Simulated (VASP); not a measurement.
# AgAuCl4 (a cell with a defect) in VASP: single point with PBE

Aim: the single point of AgAuCl4 (a cell with a defect) with PBE.

All numbers are computed with VASP 6.6.1; they aren't measurements. Logs are shortened: lines on timing, memory, paths and dates and some standing lists are left out, and cuts for length are marked.

## (1) The structure

The cell holds a defect, 12 atoms: a = 4.178 Å, b = 6.756 Å, c = 11.979 Å, α = 92.69°, β = 79.72°, γ = 108.02°.

The cell was built by a generator and needn't be a form met in nature.

## (2) Single point, PBE

Contents of INCAR:

```
SYSTEM = AgAuCl4
  ALGO = Fast
  EDIFF = 1E-7
  ENCUT = 520
  GGA = PE
  ISIF = 2
  ISMEAR = -1
  LASPH = .True.
  LCHARG = .False.
  LREAL = .False.
  LWAVE = .False.
  NBANDS = 62
  NELM = 100
  PREC = Accurate
  SIGMA = 0.1
```

Contents of KPOINTS:

```
Automatic mesh
0
Gamma
  5 3 2
  0 0 0.5
```

Contents of POSCAR:

```
AgAuCl4
1.0
    0.0074690000      4.1780930000     -0.0045650000
    3.1188310000     -2.0895760000      5.6168350000
   10.3548080000      2.1136600000     -5.6400850000
Cl Au Ag
8 2 2
Direct
    0.3088830000      0.1195000000      0.1468840000
    0.7943640000      0.3622230000      0.3578000000
    0.7021100000      0.8688310000      0.8554090000
    0.1697050000      0.6203210000      0.6520150000
    0.2541790000      0.3278520000      0.9129670000
    0.3272700000      0.1712910000      0.5853610000
    0.7627810000      0.6742460000      0.0911980000
    0.6537110000      0.8109490000      0.4109740000
    0.7410510000      0.2483630000      0.7459990000
    0.9720350000      0.9973550000      0.0076780000
    0.2475050000      0.7656860000      0.2506240000
    0.5105630000      0.4971130000      0.4978120000
```

Potentials or basis: VASP PAW PBE potentials, release 64 (Cl, Au, Ag).

On the command line:

```
> cat potpaw_PBE.64/Cl/POTCAR potpaw_PBE.64/Au/POTCAR potpaw_PBE.64/Ag/POTCAR > POTCAR
> mpirun -np 1 vasp_std > vasp.out
```

OUTCAR:

```text
SYSTEM = AgAuCl4
   EDIFF = 1E-7
   ENCUT = 520
   GGA = PE
   ISIF = 2
   ISMEAR = -1
   LASPH = .True.
   LREAL = .False.
   NELM = 100
   PREC = Accurate

 ion  position               nearest neighbor table
   1  0.309  0.120  0.147-  10 2.33  11 2.67
   2  0.794  0.362  0.358-  12 2.21  11 2.99
   3  0.702  0.869  0.855-  10 2.31   9 2.88
   4  0.170  0.620  0.652-  12 2.40   9 2.75
   5  0.254  0.328  0.913-  10 2.41   9 2.75   9 3.10
   6  0.327  0.171  0.585-  12 2.33   9 2.74   9 3.00
   7  0.763  0.674  0.091-  10 2.29  11 2.81  11 2.94
   8  0.654  0.811  0.411-  12 2.27  11 2.73  11 2.94
   9  0.741  0.248  0.746-   6 2.74   5 2.75   4 2.75   3 2.88   6 3.00   5 3.10
  10  0.972  0.997  0.008-   7 2.29   3 2.31   1 2.33   5 2.41
  11  0.248  0.766  0.251-   1 2.67   8 2.73   7 2.81   7 2.94   8 2.94   2 2.99
  12  0.511  0.497  0.498-   2 2.21   8 2.27   6 2.33   4 2.40

  LATTYP: Found a triclinic cell.
 ALAT       =    12.2619074695
 B/A-ratio  =     0.3407383541
 C/A-ratio  =     1.0988241934
 COS(alpha) =     0.0035770145
 COS(beta)  =     0.2569118515
 COS(gamma) =     0.8517576527

  Lattice vectors:

 A1 = (  -3.1412380000, -10.4447030000,  -5.6031400000)
 A2 = (  -0.0074690000,  -4.1780930000,   0.0045650000)
 A3 = ( -13.4736390000,  -0.0240840000,   0.0232500000)

Analysis of symmetry for initial positions (statically):
=====================================================================
 Subroutine PRICEL returns:
 Original cell was already a primitive cell.

 Routine SETGRP: Setting up the symmetry group for a
 triclinic supercell.

 Subroutine GETGRP returns: Found  1 space group operations
 (whereof  1 operations were pure point group operations)
 out of a pool of  2 trial point group operations.

The static configuration has the point symmetry C_1 .

Analysis of symmetry for dynamics (positions and initial velocities):
=====================================================================
 Subroutine PRICEL returns:
 Original cell was already a primitive cell.

 Routine SETGRP: Setting up the symmetry group for a
 triclinic supercell.

 Subroutine GETGRP returns: Found  1 space group operations
 (whereof  1 operations were pure point group operations)
 out of a pool of  2 trial point group operations.

The dynamic configuration has the point symmetry C_1 .

 Subroutine INISYM returns: Found  1 space group operations
 (whereof  1 operations are pure point group operations),
 and found     1 'primitive' translations

----------------------------------------------------------------------------------------

                                     Primitive cell

  volume of cell :     316.3682

  direct lattice vectors                    reciprocal lattice vectors
     0.007469000  4.178093000 -0.004565000    -0.000274026  0.239441625  0.089229275
     3.118831000 -2.089576000  5.616835000     0.074454859  0.000016259  0.136700091
    10.354808000  2.113660000 -5.640085000     0.074148157 -0.000177608 -0.041237938

  length of vectors
     4.178102170  6.755906311 11.979155484     0.255527358  0.155661302  0.084844259

  position of ions in fractional coordinates (direct lattice)
     0.308883000  0.119500000  0.146884000
     0.794364000  0.362223000  0.357800000
     0.702110000  0.868831000  0.855409000
     0.169705000  0.620321000  0.652015000
     0.254179000  0.327852000  0.912967000
     0.327270000  0.171291000  0.585361000
     0.762781000  0.674246000  0.091198000
     0.653711000  0.810949000  0.410974000
     0.741051000  0.248363000  0.745999000
     0.972035000  0.997355000  0.007678000
     0.247505000  0.765686000  0.250624000
     0.510563000  0.497113000  0.497812000

  ion indices of the primitive-cell ions
   primitive index   ion index
                 1           1
                 2           2
                 3           3
                 4           4
                 5           5
                 6           6
                 7           7
                 8           8
                 9           9
                10          10
                11          11
                12          12

----------------------------------------------------------------------------------------

 KPOINTS: Automatic mesh

Automatic generation of k-mesh.
 Grid dimensions read from file:
 generate k-points for:    5    3    2

 Generating k-lattice:

  Cartesian coordinates                     Fractional coordinates (reciprocal lattice)
    -0.000054805  0.047888325  0.017845855     0.200000000 -0.000000000  0.000000000
     0.024818286  0.000005420  0.045566697     0.000000000  0.333333333  0.000000000
     0.037074078 -0.000088804 -0.020618969     0.000000000  0.000000000  0.500000000

  Length of vectors
     0.051105472  0.051887101  0.042422129

  Shift w.r.t. Gamma in fractional coordinates (k-lattice)
     0.000000000  0.000000000  0.500000000

 Subroutine IBZKPT returns following result:
 ===========================================

 Found     15 irreducible k-points:

 Following reciprocal coordinates:
            Coordinates               Weight
  0.000000  0.000000  0.250000      2.000000
  0.200000 -0.000000  0.250000      2.000000
  0.400000 -0.000000  0.250000      2.000000
 -0.400000  0.000000  0.250000      2.000000
 -0.200000  0.000000  0.250000      2.000000
  0.000000  0.333333  0.250000      2.000000
  0.200000  0.333333  0.250000      2.000000
  0.400000  0.333333  0.250000      2.000000
 -0.400000  0.333333  0.250000      2.000000
 -0.200000  0.333333  0.250000      2.000000
  0.000000 -0.333333  0.250000      2.000000
  0.200000 -0.333333  0.250000      2.000000
  0.400000 -0.333333  0.250000      2.000000
 -0.400000 -0.333333  0.250000      2.000000
 -0.200000 -0.333333  0.250000      2.000000
   k-points           NKPTS =     15   k-points in BZ     NKDIM =     15   number of bands    NBANDS=     62
   number of dos      NEDOS =    301   number of ions     NIONS =     12
   total plane-waves  NPLWV = 144000
   dimension x,y,z NGX =    32 NGY =   50 NGZ =   90
   dimension x,y,z NGXF=    64 NGYF=  100 NGZF=  180
   ions per type =               8   2   2
   NGX,Y,Z   is equivalent  to a cutoff of  12.73, 12.30, 12.49 a.u.
   NGXF,Y,Z  is equivalent  to a cutoff of  25.47, 24.61, 24.98 a.u.
 SYSTEM =  AgAuCl4
   PREC   = accura    normal or accurate (medium, high low for compatibility)
   ISTART =      0    job   : 0-new  1-cont  2-samecut
   ICHARG =      2    charge: 1-file 2-atom 10-const
   ISPIN  =      1    spin polarized calculation?
   LNONCOLLINEAR =      F non collinear calculations
   LSORBIT =      F    spin-orbit coupling
   LASPH  =      T    aspherical Exc in radial PAW
   ENCUT  =  520.0 eV  38.22 Ry    6.18 a.u.   7.77 12.56 22.27*2*pi/ulx,y,z
   NELM   =    100;   NELMIN=  2; NELMDL= -5     # of ELM steps
   EDIFF  = 0.1E-06   stopping-criterion for ELM
   LREAL  =      F    real-space projection
   EDIFFG = 0.1E-05   stopping-criterion for IOM
   NSW    =      0    number of steps for IOM
   IBRION =     -1    ionic relax: 0-MD 1-quasi-New 2-CG
   NFREE  =      0    steps in history (QN), initial steepest desc. (CG)
   ISIF   =      2    stress and relaxation
   ISYM   =      2    0-nonsym 1-usesym 2-fastsym
   POTIM  = 0.5000    time-step for ionic-motion
   TEBEG  =    0.0;   TEEND  =   0.0 temperature during run
   PSTRESS=    0.0 pullay stress
   NELECT =     100.0000    total number of electrons
   NUPDOWN=      -1.0000    fix difference up-down
   EMIN   =  10.00;   EMAX   =-10.00  energy-range for DOS
   EFERMI =   0.00;   METHOD = LEGACY
   ISMEAR =    -1;   SIGMA  =   0.10  broadening in eV -4-tet -1-fermi 0-gaus
   EFERMI_NEDOS =   21; number of points for ismear=-14 and -15
   IALGO  =     68    algorithm
   IMIX   =      4    mixing-type and parameters
     AMIX     =   0.40;   BMIX     =  1.00
     AMIX_MAG =   1.60;   BMIX_MAG =  1.00
  volume/ion in A,a.u.               =      26.36       177.91
  Fermi-wavevector in a.u.,A,eV,Ry     =   1.115177  2.107379 16.920480  1.243620
  Thomas-Fermi vector in A             =   2.251779
   LORBIT       =      0    0 simple, 1 ext, 2 COOP (PROOUT), +10 PAW based schemes
   GGA     = PE    functional components
   LHFCALC =     F    Hartree Fock is set to
   AEXX    =    0.0000 exact exchange contribution
   IVDW    =     0    specifies the selected vdW correction
   LEPSILON=     F    determine dielectric tensor
   LRPA    =     F    only Hartree local field effects (RPA)
 non-spin polarized calculation
 RMM-DIIS sequential band-by-band and
  energy-cutoff  :      520.00
  volume of cell :      316.37
 maximum number of plane-waves:      8534
   NGX = 15   NGY = 25   NGZ = 45

 number of electron     100.0000005 magnetization

 Free energy of the ion-electron system (eV)
  ---------------------------------------------------
  ext. energy  EPLUGINS =         0.00000000
  ---------------------------------------------------
  free energy    TOTEN  =       -29.23906594 eV

  energy without entropy =      -29.12714847  energy(sigma->0) =      -29.18310721

 E-fermi :   1.5766     XC(G=0):  -8.5923

 val. band max:        1.3047015940   @ k =  -0.4000  -0.3333   0.2500
 cond. band min:       1.7537706232   @ k =  -0.2000  -0.3333   0.2500
 fundamental gap:      0.4490690293
 Fermi energy:         1.5765747487

 k-point     1 :       0.0000    0.0000    0.2500
  band No.  band energies     occupation
      1     -13.8260      2.00000
      2     -13.4955      2.00000
      3     -13.2283      2.00000
      4     -13.1693      2.00000
      5     -13.0472      2.00000
      6     -12.9638      2.00000
[... 964 lines left out ...]
     61       8.8249      0.00000
     62       8.9637      0.00000

------------------------ aborting loop because EDIFF is reached ----------------------------------------

  FORCE on cell =-STRESS in cart. coord.  units (eV):
  Direction    XX          YY          ZZ          XY          YZ          ZX
  --------------------------------------------------------------------------------------
  -------------------------------------------------------------------------------------
  Total        1.9673239      0.3126376      0.9921912     -1.5606878     -0.4667480     -0.2467296
  in kB        9.9630799      1.5832844      5.0247342     -7.9037605     -2.3637427     -1.2495078
  external PRESSURE =       5.5236995 kB  Pullay stress =       0.0000000 kB

 VOLUME and BASIS-vectors are now :
 -----------------------------------------------------------------------------
  energy-cutoff  :      520.00
  volume of cell :      316.37
      direct lattice vectors                 reciprocal lattice vectors
     0.007469000  4.178093000 -0.004565000    -0.000274026  0.239441625  0.089229275
     3.118831000 -2.089576000  5.616835000     0.074454859  0.000016259  0.136700091
    10.354808000  2.113660000 -5.640085000     0.074148157 -0.000177608 -0.041237938

 POSITION                                       TOTAL-FORCE (eV/Angst)
 -----------------------------------------------------------------------------------
      1.89596      1.35130     -0.15864         0.127164     -0.191703     -0.096390
      4.84060      3.31830      0.01290        -1.359441      1.027030      0.417895
     11.57258      2.92604      0.05230         0.053133     -0.311510      0.410390
      8.68743      0.79097     -0.19395        -0.242696     -0.038104     -0.354237
     10.47801      2.30661     -3.30888        -0.421687     -0.107782     -0.642157
      6.59797      2.24669     -2.34087         0.473568      0.071254     -0.470658
      3.05289      1.97084      3.26928         0.185385     -0.132464     -0.332775
      6.78965      1.90539      2.23405        -0.208051     -0.048109      0.950335
      8.50481      4.15399     -2.81587         0.047480     -0.004045      0.063156
      3.19735      1.99343      5.55424        -0.186024      0.742766      1.020510
      4.98506     -0.03613      2.88606         0.131955      0.018789     -0.213127
      6.70897      2.14663     -0.01783         1.399215     -1.026122     -0.752943
 -----------------------------------------------------------------------------------
    total drift:                                0.000135      0.000483     -0.000357

  FREE ENERGIE OF THE ION-ELECTRON SYSTEM (eV)
  ---------------------------------------------------
  free  energy   TOTEN  =       -29.2390659418 eV

  energy  without entropy=      -29.1271484736  energy(sigma->0) =      -29.18310721
```

Run time: 5.8 min. Hardware: 1 thread of Intel Xeon Platinum 8488C (Sapphire Rapids), shared host; peak memory 0.52 GiB.

What came out:

```yaml
Free_energy: -29.2391 eV
Pressure: 0.6 GPa
Largest_force: 1.891 eV/Å
Band_gap_on_the_k_mesh: 0.45 eV, indirect (least direct gap 0.48 eV)
```

Forces in eV/Å, atoms in the order of the input:
```
Cl   0.127 -0.192 -0.096
Cl  -1.359  1.027  0.418
Cl   0.053 -0.312  0.410
Cl  -0.243 -0.038 -0.354
Cl  -0.422 -0.108 -0.642
Cl   0.474  0.071 -0.471
Cl   0.185 -0.132 -0.333
Cl  -0.208 -0.048  0.950
Au   0.047 -0.004  0.063
Au  -0.186  0.743  1.021
Ag   0.132  0.019 -0.213
Ag   1.399 -1.026 -0.753
```

Caveat: spin-orbit coupling is left out, which moves the levels of the heavy elements. As with any semilocal functional, this PBE gap is likely too small.
